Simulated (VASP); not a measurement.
# SrPt5 (P1) in VASP: further runs, part 2 of 2

VASP 6.6.1.

### 5 Molecular dynamics, PBE

The input, INCAR:

```
SYSTEM = SrPt5
ALGO = Normal ; ANDERSEN_PROB = 0.0
EDIFF = 1E-5 ; ENCUT = 520
GGA = PE ; IBRION = 0
ISIF = 2 ; ISMEAR = 1
ISYM = 0 ; LASPH = .TRUE.
LCHARG = .FALSE. ; LREAL = .FALSE.
LWAVE = .FALSE. ; MDALGO = 1
NELM = 100 ; NELMIN = 4
NSW = 20 ; POTIM = 1.0
PREC = Accurate ; RANDOM_SEED = 223155 0 0
SIGMA = 0.15 ; TEBEG = 300.0
TEEND = 300.0
```

The input, KPOINTS:

```
k-points
0
G
  3 3 3
  0 0 0
```

The input, POSCAR:

```
SrPt5
1.0
    5.4954860000     -0.0527360000     -0.2220510000
   -2.7934140000      4.8008950000      0.1869410000
   -0.1795500000      0.0708820000      4.3801940000
Pt Sr
5 1
Direct
    0.4851760000      0.9988790000      0.5138970000
    0.4992860000      0.4743700000      0.5700210000
    0.0205220000      0.5260910000      0.4946440000
    0.3563400000      0.6647390000      0.9846600000
    0.6778120000      0.3944460000      0.9952230000
    0.9774790000      0.9768630000      0.9469570000
```

Potentials or basis: VASP PAW PBE potentials, release 64 (Pt, Sr_sv).

Run with:

```console
cat potpaw_PBE.64/Pt/POTCAR potpaw_PBE.64/Sr_sv/POTCAR > POTCAR
mpirun -np 1 vasp_std > vasp.out
```

OUTCAR:

```text
SYSTEM = SrPt5
   EDIFF = 1E-5
   ENCUT = 520
   GGA = PE
   IBRION = 0
   ISIF = 2
   ISMEAR = 1
   ISYM = 0
   LASPH = .TRUE.
   LREAL = .FALSE.
   NELM = 100
   NELMIN = 4
   NSW = 20
   POTIM = 1.0
   PREC = Accurate
   TEBEG = 300.0

 ion  position               nearest neighbor table
   1  0.485  0.999  0.514-   3 2.56   4 2.57   2 2.63   5 2.88   4 2.88   3 2.90   5 2.91   2 2.95
                             6 3.23   6 3.45   6 3.54   6 3.87
   2  0.499  0.474  0.570-   5 2.16   4 2.53   1 2.63   3 2.78   3 2.78   4 2.91   5 2.92   1 2.95
                             6 3.14   6 3.26   6 3.85   6 3.87
   3  0.021  0.526  0.495-   1 2.56   4 2.60   5 2.65   2 2.78   2 2.78   5 2.82   4 2.83   1 2.90
                             6 3.41   6 3.43   6 3.44   6 3.91
   4  0.356  0.665  0.985-   2 2.53   1 2.57   3 2.60   3 2.83   5 2.84   1 2.88   2 2.91   6 2.95
                             5 3.24   6 3.30   6 3.31
   5  0.678  0.394  0.995-   2 2.16   3 2.65   6 2.78   3 2.82   4 2.84   1 2.88   1 2.91   2 2.92
                             4 3.24   6 3.32   6 3.49
   6  0.977  0.977  0.947-   5 2.78   4 2.95   2 3.14   1 3.23   2 3.26   4 3.30   4 3.31   5 3.32
                             3 3.41   3 3.43   3 3.44   1 3.45   5 3.49   1 3.54   2 3.85   2 3.87

IMPORTANT INFORMATION: All symmetrisations will be switched off!
NOSYMM: (Re-)initialisation of all symmetry stuff for point group C_1.

----------------------------------------------------------------------------------------

                                     Primitive cell

  volume of cell :     114.7000

  direct lattice vectors                    reciprocal lattice vectors
     5.495486000 -0.052736000 -0.222051000     0.183222315  0.106382993  0.005788996
    -2.793414000  4.800895000  0.186941000     0.001876674  0.209515468 -0.003313533
    -0.179550000  0.070882000  4.380194000     0.009208238 -0.003548834  0.228735277

  length of vectors
     5.500223096  5.557580545  4.384445454     0.211946385  0.209550072  0.228948057

  position of ions in fractional coordinates (direct lattice)
[... 109 lines left out ...]
 Methfessel and Paxton  Order N= 1 SIGMA  =   0.15
  energy-cutoff  :      520.00
  volume of cell :      114.70
 maximum number of plane-waves:      3098
 NGX is ok and might be reduce to    42
   NGX = 21   NGY = 21   NGZ = 17

--------------------------------------- Ionic step        1  -------------------------------------------

 number of electron      60.0000003 magnetization

 Free energy of the ion-electron system (eV)
  ---------------------------------------------------
  ext. energy  EPLUGINS =         0.00000000
  ---------------------------------------------------
  free energy    TOTEN  =       -32.60596943 eV

  energy without entropy =      -32.60373899  energy(sigma->0) =      -32.60522595

------------------------ aborting loop because EDIFF is reached ----------------------------------------

  FORCE on cell =-STRESS in cart. coord.  units (eV):
  Direction    XX          YY          ZZ          XY          YZ          ZX
  --------------------------------------------------------------------------------------
  -------------------------------------------------------------------------------------
  Total        8.2615327      6.2113517     15.1239601     -0.2212530     -2.6617420     10.5789846
  in kB      115.4005202     86.7627401    211.2577565     -3.0905537    -37.1803180    147.7716504
  external PRESSURE =     137.8070056 kB  Pullay stress =       0.0000000 kB
[... 127 lines left out ...]
  ENERGY OF THE ELECTRON-ION-THERMOSTAT SYSTEM (eV)
  ---------------------------------------------------
% ion-electron   TOTEN  =       -32.609605  see above
  kinetic energy EKIN   =         0.190008
  kin. lattice  EKIN_LAT=         0.000000  (temperature  293.99 K)
  nose potential ES     =         0.000000
  nose kinetic   EPS    =         0.000000
  ---------------------------------------------------
  total energy   ETOTAL =       -32.419596 eV

[... ionic steps 4 to 17 ...]

--------------------------------------- Ionic step       18  -------------------------------------------

 number of electron      60.0000003 magnetization

------------------------ aborting loop because EDIFF is reached ----------------------------------------
[... 95 lines left out ...]
--------------------------------------- Ionic step       20  -------------------------------------------

 number of electron      60.0000001 magnetization

 Free energy of the ion-electron system (eV)
  ---------------------------------------------------
  ext. energy  EPLUGINS =         0.00000000
  ---------------------------------------------------
  free energy    TOTEN  =       -34.04429847 eV

  energy without entropy =      -34.04874756  energy(sigma->0) =      -34.04578150

 E-fermi :   7.5022     XC(G=0): -11.7559

 val. band max:        7.4851834488   @ k =   0.3333   0.3333   0.0000
 cond. band min:       7.5586204903   @ k =  -0.0000   0.0000   0.3333
 fundamental gap:      0.0734370415
 Fermi energy:         7.5021818506

 k-point     1 :       0.0000    0.0000    0.0000
  band No.  band energies     occupation
      1     -26.7055      2.00000
      2      -8.9088      2.00000
      3      -8.8077      2.00000
      4      -8.7916      2.00000
      5      -1.2433      2.00000
      6       1.2419      2.00000
[... 574 lines left out ...]
  ENERGY OF THE ELECTRON-ION-THERMOSTAT SYSTEM (eV)
  ---------------------------------------------------
% ion-electron   TOTEN  =       -34.044298  see above
  kinetic energy EKIN   =         1.623823
  kin. lattice  EKIN_LAT=         0.000000  (temperature 2512.48 K)
  nose potential ES     =         0.000000
  nose kinetic   EPS    =         0.000000
  ---------------------------------------------------
  total energy   ETOTAL =       -32.420475 eV
```

CONTCAR:

```text
SrPt5
   1.00000000000000
     5.4954859999999996   -0.0527360000000000   -0.2220510000000000
    -2.7934139999999998    4.8008949999999997    0.1869410000000000
    -0.1795500000000000    0.0708820000000000    4.3801940000000004
  Pt              Sr
     5     1
Direct
     0.4870849726763430    0.9945116263291962    0.5086042192263108
     0.4974270503857034    0.4798693538841876    0.5491859483856498
     0.0192034887572188    0.5322384444767310    0.4922356680647605
     0.3551117250782562    0.6635328122495637    0.9957986426095750
     0.6802634912903326    0.3896540346886388    1.0110779920957023
     0.9775797946258263    0.9740103354342450    0.9503913377982127

  0.18744107E-02 -0.32104090E-03 -0.17597741E-02
 -0.28921355E-02  0.21747659E-02 -0.83834221E-02
 -0.15851635E-02  0.62818815E-03 -0.37063164E-03
 -0.78919261E-03 -0.34464378E-03  0.36878097E-02
  0.28922573E-02 -0.28148340E-02  0.62920760E-02
  0.11128235E-02  0.15085518E-02  0.11887860E-02

           1
   1.00000000000000
  0.10000000E+01  0.00000000E+00  0.00000000E+00  0.00000000E+00
  0.48738407E+00  0.99445371E+00  0.50822010E+00
  0.49707997E+00  0.48034735E+00  0.54723401E+00
  0.18977734E-01  0.53236831E+00  0.49213407E+00
  0.35495181E+00  0.66344690E+00  0.99663613E+00
  0.68053039E+00  0.38904886E+00  0.12553834E-01
  0.97795105E+00  0.97432455E+00  0.95066815E+00
[... 10 lines left out ...]
  0.00000000E+00  0.00000000E+00  0.00000000E+00
  0.00000000E+00  0.00000000E+00  0.00000000E+00
```

Run time: 3.9 min. Hardware: 1 thread of Intel Xeon 6975P-C (Granite Rapids), shared host; peak memory 0.34 GiB.

Step by step:
| step | potential energy change (eV) | largest force (eV/Å) | pressure (GPa) | volume (Å³) | temperature (K) |
| --- | --- | --- | --- | --- | --- |
| 1 | 0.0000 | 11.7418 | 13.78 | 114.70 | 288 |
| 2 | 0.0049 | 11.7395 | 13.79 | 114.70 | 281 |
| 3 | -0.0036 | 11.6856 | 13.75 | 114.70 | 294 |
| 4 | -0.0254 | 11.5869 | 13.65 | 114.70 | 328 |
| 5 | -0.0600 | 11.4426 | 13.50 | 114.70 | 381 |
| 6 | -0.1068 | 11.2544 | 13.30 | 114.70 | 453 |
| 7 | -0.1651 | 11.0240 | 13.05 | 114.70 | 544 |
| 8 | -0.2339 | 10.7557 | 12.76 | 114.70 | 650 |
| 9 | -0.3120 | 10.4519 | 12.42 | 114.70 | 771 |
| 10 | -0.3985 | 10.1168 | 12.05 | 114.70 | 904 |
| 11 | -0.4918 | 9.7540 | 11.65 | 114.70 | 1049 |
| 12 | -0.5909 | 9.3672 | 11.21 | 114.70 | 1202 |
| 13 | -0.6943 | 8.9606 | 10.76 | 114.70 | 1362 |
| 14 | -0.8008 | 8.5381 | 10.29 | 114.70 | 1527 |
| 15 | -0.9091 | 8.1032 | 9.81 | 114.70 | 1694 |
| 16 | -1.0180 | 7.6595 | 9.32 | 114.70 | 1862 |
| 17 | -1.1264 | 7.2102 | 8.83 | 114.70 | 2030 |
| 18 | -1.2332 | 6.7584 | 8.35 | 114.70 | 2195 |
| 19 | -1.3374 | 6.3067 | 7.87 | 114.70 | 2356 |
| 20 | -1.4383 | 5.8576 | 7.41 | 114.70 | 2512 |

Caveat: the k points lie up to 0.48 Å⁻¹ apart; spin-orbit coupling is left out, which moves the levels of the heavy elements.
